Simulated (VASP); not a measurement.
Level of theory: PBEsol GGA, VASP's PBE PAW potentials (set 64) (plane waves; VASP).

VASP input:

### POSCAR
```
CsSnI3
1
    6.1569952078     0.0000000000     0.0000000000
    0.0000000000     6.1569952078     0.0000000000
    0.0000000000     0.0000000000     6.1569952078
Cs Sn I
1 1 3
Direct
  0.0000000000   0.0000000000   0.0000000000
  0.5000000000   0.5000000000   0.5000000000
  0.5000000000   0.0000000000   0.5000000000
  0.0000000000   0.5000000000   0.5000000000
  0.5000000000   0.5000000000   0.0000000000
```

### INCAR
```
ALGO  =  Normal
EDIFF  =  1E-8
ENCUT  =  400
GGA  =  PS
IBRION  =  8
ISMEAR  =  0
LASPH  =  .True.
LCHARG  =  .False.
LEPSILON  =  .True.
LMAXMIX  =  4
LREAL  =  .False.
LWAVE  =  .False.
NELM  =  100
NSW  =  1
PREC  =  Accurate
SIGMA  =  0.01
SYSTEM  =  CsSnI3
```

**KPOINTS**
```
K-points
0
gamma
  5 5 5
0 0 0
```

POTCAR, in this order: Cs_sv Sn_d I (PBE.64 set). Program: vasp_std.

Output of the run:

**OSZICAR**
```
...
RMM:  13    -0.323832707891E+01    0.30797E-05   -0.11540E-05  1801   0.932E-04    0.850E-05
RMM:  14    -0.323832343863E+01    0.36403E-05   -0.94163E-07  1629   0.812E-04    0.317E-05
RMM:  15    -0.323832128923E+01    0.21494E-05   -0.10752E-06  1359   0.775E-04    0.910E-06
 Linear response to external field, progress :
  Direction:   3
       N       E                     dE             d eps       ncg     rms          rms(c)
RMM:   1    -0.270023040184E+01   -0.27002E+01   -0.93207E+00  1537   0.851E+00
RMM:   2    -0.330189225735E+01   -0.60166E+00   -0.31443E-01  1732   0.178E+00    0.310E+00
RMM:   3    -0.309097688997E+01    0.21092E+00   -0.35560E-01  1515   0.229E+00    0.160E+00
RMM:   4    -0.316616090785E+01   -0.75184E-01   -0.38357E-01  1602   0.234E+00    0.427E-01
RMM:   5    -0.323009599058E+01   -0.63935E-01   -0.15972E-02  1717   0.613E-01    0.556E-02
RMM:   6    -0.323475313332E+01   -0.46571E-02   -0.13650E-03  1853   0.158E-01    0.530E-02
RMM:   7    -0.323650104930E+01   -0.17479E-02   -0.13975E-04  1774   0.463E-02    0.331E-02
RMM:   8    -0.323810000502E+01   -0.15990E-02   -0.41919E-05  1635   0.298E-02    0.283E-03
RMM:   9    -0.323821125441E+01   -0.11125E-03   -0.20798E-06  1887   0.886E-03    0.202E-03
RMM:  10    -0.323833408598E+01   -0.12283E-03    0.33043E-06  1707   0.494E-03    0.104E-03
RMM:  11    -0.323831253164E+01    0.21554E-04   -0.65048E-06  1800   0.205E-03    0.565E-04
RMM:  12    -0.323833028861E+01   -0.17757E-04   -0.28403E-06  1763   0.144E-03    0.162E-04
RMM:  13    -0.323832753005E+01    0.27586E-05   -0.40020E-06  1808   0.949E-04    0.849E-05
RMM:  14    -0.323832351980E+01    0.40102E-05   -0.25805E-06  1648   0.831E-04    0.254E-05
RMM:  15    -0.323832161677E+01    0.19030E-05   -0.19296E-06  1316   0.793E-04    0.104E-05
RMM:  16    -0.323832165620E+01   -0.39431E-07   -0.27589E-06  1179   0.785E-04    0.360E-06
 Linear response DOF=           4
 Linear response progress:
  Degree of freedom:   1/  4
       N       E                     dE             d eps       ncg     rms          rms(c)
RMM:   1    -0.193127646533E+00   -0.19313E+00    0.87850E-02  1841   0.957E-01
RMM:   2    -0.194813367967E+00   -0.16857E-02   -0.44833E-03  1635   0.218E-01    0.167E-02
RMM:   3    -0.194988962488E+00   -0.17559E-03   -0.34963E-04  1734   0.608E-02    0.912E-03
RMM:   4    -0.195059430094E+00   -0.70468E-04   -0.25924E-05  1766   0.156E-02    0.422E-03
RMM:   5    -0.195096148285E+00   -0.36718E-04   -0.39464E-06  1655   0.601E-03    0.124E-03
RMM:   6    -0.195102899900E+00   -0.67516E-05   -0.49050E-07  1765   0.226E-03    0.757E-04
RMM:   7    -0.195093023407E+00    0.98765E-05   -0.13749E-07  1735   0.122E-03    0.226E-04
RMM:   8    -0.195096137213E+00   -0.31138E-05   -0.43261E-08  1604   0.597E-04    0.144E-04
RMM:   9    -0.195095215040E+00    0.92217E-06   -0.11439E-08  1820   0.254E-04    0.419E-05
RMM:  10    -0.195094831806E+00    0.38323E-06   -0.10665E-08  1764   0.154E-04    0.832E-06
RMM:  11    -0.195094878860E+00   -0.47054E-07   -0.34478E-08  1909   0.121E-04    0.315E-06
RMM:  12    -0.195094893908E+00   -0.15048E-07    0.37993E-09  1847   0.111E-04    0.936E-07
RMM:  13    -0.195094894377E+00   -0.46885E-09   -0.13132E-09  1639   0.108E-04    0.489E-07
 Linear response progress:
  Degree of freedom:   2/  4
       N       E                     dE             d eps       ncg     rms          rms(c)
RMM:   1    -0.219680162094E+00   -0.21968E+00    0.30766E-01  1140   0.897E+00
RMM:   2    -0.224486434659E+00   -0.48063E-02   -0.16971E-02  1607   0.635E-01    0.110E-01
RMM:   3    -0.224295535841E+00    0.19090E-03   -0.11531E-03  1741   0.166E-01    0.664E-02
RMM:   4    -0.223983353250E+00    0.31218E-03   -0.11560E-04  1754   0.574E-02    0.114E-02
RMM:   5    -0.223979143774E+00    0.42095E-05   -0.12342E-05  1839   0.186E-02    0.433E-03
RMM:   6    -0.223993935743E+00   -0.14792E-04   -0.15796E-06  1788   0.656E-03    0.174E-03
RMM:   7    -0.223998251005E+00   -0.43153E-05   -0.30930E-07  1842   0.242E-03    0.926E-04
RMM:   8    -0.223998079404E+00    0.17160E-06   -0.92109E-08  1720   0.116E-03    0.794E-05
RMM:   9    -0.223998193846E+00   -0.11444E-06   -0.56793E-08  1906   0.545E-04    0.104E-04
RMM:  10    -0.223998356767E+00   -0.16292E-06   -0.39906E-08  1842   0.293E-04    0.397E-05
RMM:  11    -0.223998426076E+00   -0.69308E-07   -0.28995E-08  1954   0.188E-04    0.169E-05
RMM:  12    -0.223998368052E+00    0.58024E-07   -0.81955E-09  1883   0.140E-04    0.728E-06
RMM:  13    -0.223998366801E+00    0.12514E-08   -0.84480E-09  1943   0.114E-04    0.453E-06
 Linear response progress:
  Degree of freedom:   3/  4
       N       E                     dE             d eps       ncg     rms          rms(c)
RMM:   1    -0.900252181134E-01   -0.90025E-01    0.55630E-02  2878   0.833E-01
RMM:   2    -0.897340834172E-01    0.29113E-03   -0.19182E-03  2572   0.177E-01    0.404E-02
RMM:   3    -0.898498648100E-01   -0.11578E-03   -0.15510E-04  2739   0.495E-02    0.137E-02
RMM:   4    -0.899289777017E-01   -0.79113E-04   -0.14086E-05  2637   0.137E-02    0.783E-03
RMM:   5    -0.900180142339E-01   -0.89037E-04   -0.78580E-06  2507   0.104E-02    0.260E-03
RMM:   6    -0.900156866220E-01    0.23276E-05   -0.66545E-07  2688   0.361E-03    0.751E-04
RMM:   7    -0.900109950249E-01    0.46916E-05   -0.20303E-07  2673   0.903E-04    0.269E-04
RMM:   8    -0.900120499430E-01   -0.10549E-05   -0.18330E-07  2652   0.399E-04    0.134E-04
RMM:   9    -0.900117316539E-01    0.31829E-06    0.14936E-07  2778   0.185E-04    0.253E-05
RMM:  10    -0.900118828042E-01   -0.15115E-06   -0.32233E-07  2837   0.120E-04    0.205E-05
RMM:  11    -0.900118940174E-01   -0.11213E-07   -0.49851E-07  2931   0.900E-05    0.131E-05
RMM:  12    -0.900118838417E-01    0.10176E-07   -0.65440E-07  2728   0.846E-05    0.158E-06
RMM:  13    -0.900118829041E-01    0.93761E-09   -0.48837E-07  2550   0.826E-05    0.438E-07
RMM:  14    -0.900118813675E-01    0.15365E-08   -0.63972E-07  2252   0.819E-05    0.523E-07
RMM:  15    -0.900118818263E-01   -0.45876E-09   -0.53910E-07  2256   0.818E-05    0.207E-07
RMM:  16    -0.900118822793E-01   -0.45308E-09   -0.58907E-07  2155   0.817E-05    0.931E-08
 Linear response progress:
  Degree of freedom:   4/  4
       N       E                     dE             d eps       ncg     rms          rms(c)
RMM:   1    -0.887065251430E-01   -0.88707E-01    0.84504E-02  1968   0.910E-01
RMM:   2    -0.885675000606E-01    0.13903E-03   -0.29205E-03  1697   0.193E-01    0.923E-02
RMM:   3    -0.887991714938E-01   -0.23167E-03   -0.21997E-04  1727   0.568E-02    0.674E-02
RMM:   4    -0.891360587533E-01   -0.33689E-03   -0.74926E-05  1587   0.359E-02    0.746E-03
RMM:   5    -0.890957176468E-01    0.40341E-04   -0.43033E-06  1779   0.103E-02    0.404E-03
RMM:   6    -0.890889071043E-01    0.68105E-05   -0.50018E-07  1668   0.305E-03    0.169E-03
RMM:   7    -0.890977581831E-01   -0.88511E-05   -0.54801E-08  1793   0.124E-03    0.296E-04
RMM:   8    -0.890979177505E-01   -0.15957E-06    0.35991E-08  1796   0.461E-04    0.965E-05
RMM:   9    -0.890972793900E-01    0.63836E-06    0.42506E-07  1845   0.201E-04    0.324E-05
RMM:  10    -0.890973626116E-01   -0.83222E-07   -0.33052E-07  1863   0.117E-04    0.963E-06
RMM:  11    -0.890973583571E-01    0.42545E-08    0.32552E-07  1923   0.931E-05    0.433E-06
RMM:  12    -0.890973630645E-01   -0.47074E-08   -0.68138E-08  1923   0.841E-05    0.101E-06
 Linear response finished
```

### OUTCAR
```
------------------------ aborting loop because EDIFF is reached ----------------------------------------

 HEAD OF MICROSCOPIC STATIC DIELECTRIC TENSOR (INDEPENDENT PARTICLE, excluding Hartree and local field effects)
 ------------------------------------------------------
           6.130804    -0.000000    -0.000000
          -0.000000     6.130804     0.000000
           0.000000    -0.000000     6.130804
 ------------------------------------------------------

 MACROSCOPIC STATIC DIELECTRIC TENSOR (including local field effects in DFT)
 ------------------------------------------------------
           5.652416     0.000000     0.000000
           0.000000     5.652416     0.000000
           0.000000     0.000000     5.652416
 ------------------------------------------------------

 PIEZOELECTRIC TENSOR (including local field effects)  for field in x, y, z        (e  Angst)
          XX          YY          ZZ          XY          YZ          ZX
  --------------------------------------------------------------------------------
  x     0.00000     0.00000     0.00000     0.00000     0.00000     0.00000
  y     0.00000     0.00000     0.00000     0.00000     0.00000     0.00000
  z     0.00000     0.00000     0.00000     0.00000     0.00000     0.00000

 PIEZOELECTRIC TENSOR (including local field effects)  for field in x, y, z        (C/m^2)
          XX          YY          ZZ          XY          YZ          ZX
  --------------------------------------------------------------------------------
  x     0.00000     0.00000     0.00000     0.00000     0.00000     0.00000
  y     0.00000     0.00000     0.00000     0.00000     0.00000     0.00000
  z     0.00000     0.00000     0.00000     0.00000     0.00000     0.00000

 BORN EFFECTIVE CHARGES (including local field effects) (in |e|, cummulative output)
 ---------------------------------------------------------------------------------
 ion    1
    1     1.15326     0.00000     0.00000
    2     0.00000     1.15326     0.00000
    3     0.00000     0.00000     1.15326
 ion    2
    1     5.33440    -0.00000    -0.00000
    2     0.00000     5.33440     0.00000
    3    -0.00000    -0.00000     5.33440
 ion    3
    1    -1.21523     0.00000     0.00000
    2     0.00000    -4.05721     0.00000
    3     0.00000    -0.00000    -1.21523
 ion    4
    1    -4.05721     0.00000     0.00000
    2     0.00000    -1.21523    -0.00000
    3     0.00000     0.00000    -1.21523
 ion    5
    1    -1.21523     0.00000    -0.00000
    2     0.00000    -1.21523     0.00000
    3     0.00000     0.00000    -4.05721

   1 f  =    2.244658 THz    14.103604 2PiTHz   74.873743 cm-1     9.283157 meV
             X         Y         Z           dx          dy          dz
      0.000000  0.000000  0.000000    -0.000000    0.000000   -0.009645
      3.078498  3.078498  3.078498    -0.000000    0.000000   -0.548860
      3.078498  0.000000  3.078498    -0.000000   -0.000000   -0.138495
      0.000000  3.078498  3.078498     0.000000    0.000000   -0.138495
      3.078498  3.078498  0.000000    -0.000000    0.000000    0.812587

   2 f  =    2.244658 THz    14.103604 2PiTHz   74.873743 cm-1     9.283157 meV
             X         Y         Z           dx          dy          dz
      0.000000  0.000000  0.000000     0.005031   -0.008229   -0.000000
      3.078498  3.078498  3.078498     0.286295   -0.468275   -0.000000
      3.078498  0.000000  3.078498     0.072242    0.693282   -0.000000
      0.000000  3.078498  3.078498    -0.423861   -0.118161    0.000000
      3.078498  3.078498  0.000000     0.072242   -0.118161    0.000000

   3 f  =    2.244658 THz    14.103604 2PiTHz   74.873743 cm-1     9.283157 meV
             X         Y         Z           dx          dy          dz
      0.000000  0.000000  0.000000    -0.008229   -0.005031    0.000000
      3.078498  3.078498  3.078498    -0.468275   -0.286295   -0.000000
      3.078498  0.000000  3.078498    -0.118161    0.423861    0.000000
      0.000000  3.078498  3.078498     0.693282   -0.072242    0.000000
      3.078498  3.078498  0.000000    -0.118161   -0.072242    0.000000

   4 f  =    1.284411 THz     8.070195 2PiTHz   42.843355 cm-1     5.311897 meV
             X         Y         Z           dx          dy          dz
      0.000000  0.000000  0.000000    -0.000850    0.000600   -0.107070
      3.078498  3.078498  3.078498     0.005590   -0.003946    0.704056
      3.078498  0.000000  3.078498    -0.003495   -0.001817   -0.440246
      0.000000  3.078498  3.078498     0.002574    0.002468   -0.440246
      3.078498  3.078498  0.000000    -0.003495    0.002468    0.324213

   5 f  =    1.284411 THz     8.070195 2PiTHz   42.843355 cm-1     5.311897 meV
             X         Y         Z           dx          dy          dz
      0.000000  0.000000  0.000000     0.066628    0.083820   -0.000059
      3.078498  3.078498  3.078498    -0.438123   -0.551171    0.000389
      3.078498  0.000000  3.078498     0.273958   -0.253810   -0.000243
      0.000000  3.078498  3.078498    -0.201753    0.344647   -0.000243
      3.078498  3.078498  0.000000     0.273958    0.344647    0.000179

   6 f  =    1.284411 THz     8.070195 2PiTHz   42.843355 cm-1     5.311897 meV
             X         Y         Z           dx          dy          dz
      0.000000  0.000000  0.000000     0.083816   -0.066626   -0.001039
      3.078498  3.078498  3.078498    -0.551142    0.438106    0.006831
      3.078498  0.000000  3.078498     0.344629    0.201745   -0.004272
      0.000000  3.078498  3.078498    -0.253797   -0.273947   -0.004272
      3.078498  3.078498  0.000000     0.344629   -0.273947    0.003146

   7 f  =    0.788982 THz     4.957320 2PiTHz   26.317607 cm-1     3.262966 meV
             X         Y         Z           dx          dy          dz
      0.000000  0.000000  0.000000    -0.000000   -0.000000   -0.000000
      3.078498  3.078498  3.078498    -0.000000    0.000000    0.000000
      3.078498  0.000000  3.078498     0.008836    0.000000   -0.093973
      0.000000  3.078498  3.078498    -0.000000    0.700779    0.093973
      3.078498  3.078498  0.000000    -0.008836   -0.700779    0.000000

   8 f  =    0.788982 THz     4.957320 2PiTHz   26.317607 cm-1     3.262966 meV
...
```
(Selected blocks of OUTCAR.)

The dielectric response isn't converged in the k-mesh: the Γ-centred 5×5×5 mesh misses the R point, where the cubic perovskite has its smallest gap, so the electronic dielectric constant comes out too small. The Born charges and polar phonon frequencies also hang on this mesh. Spin–orbit coupling was left out.

The compound is CsSnI3 in the cubic perovskite structure, the ideal cubic form; the compound distorts at low or room temperature. It was relaxed first.
